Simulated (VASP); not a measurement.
A convergence study with VASP on Pt3Ti (L1_2): one setting is varied, all else stays as given below, so the limit is that of these other settings. The cell's lengths are 1 % over those of the tabulated start and one atom is moved, so it is off equilibrium.

```
Pt3Ti
1.0
    3.95920     0.00000     0.00000
    0.00000     3.95920     0.00000
    0.00000     0.00000     3.95920
Ti Pt
1 3
Cartesian
  0.00000   0.00000   0.00000
  0.00000   1.97960   1.97960
  1.97960   0.00000   1.97960
  2.04020   1.97960   0.00000
```

These are PBE GGA, VASP's PBE PAW potentials (set 64) (plane waves; VASP) values and carry that method's errors. The tightest run used: 1000 eV cut-off, 9×9×9 Γ-centred mesh, first-order Methfessel-Paxton smearing of 0.10 eV, potentials Ti_sv Pt.

```
setting      E (eV/atom)  pressure (GPa)  largest force (eV/Å)  plane waves
-----------  -----------  --------------  --------------------  -----------
ENCUT = 150      -6.9383         -225.30                 0.477          280
ENCUT = 200      -7.2764          -35.18                 0.388          413
ENCUT = 250      -7.3860           -3.44                 0.409          587
ENCUT = 300      -7.3851           -2.53                 0.410          748
ENCUT = 350      -7.3815           -2.67                 0.413          940
ENCUT = 400      -7.3830           -2.21                 0.413         1141
```

**Question.** These are the cheaper rows. Estimate the results at ENCUT = 1000, and how far the last row shown lies from them.

**Answer.** 
| quantity | tightest run | last row shown is off by |
|---|---|---|
| E (eV/atom) | -7.3844 | 0.0014 |
| pressure (GPa) | -2.01 | -0.20 |
| largest force (eV/Å) | 0.412 | 0.001 |

Left out are rungs that failed or repeat a setting and relaxations that didn't move; long series are thinned to 24 rows.

The compound is Pt3Ti in the L1_2 structure. The cell was not relaxed at this level, it is distorted from the ideal structure.
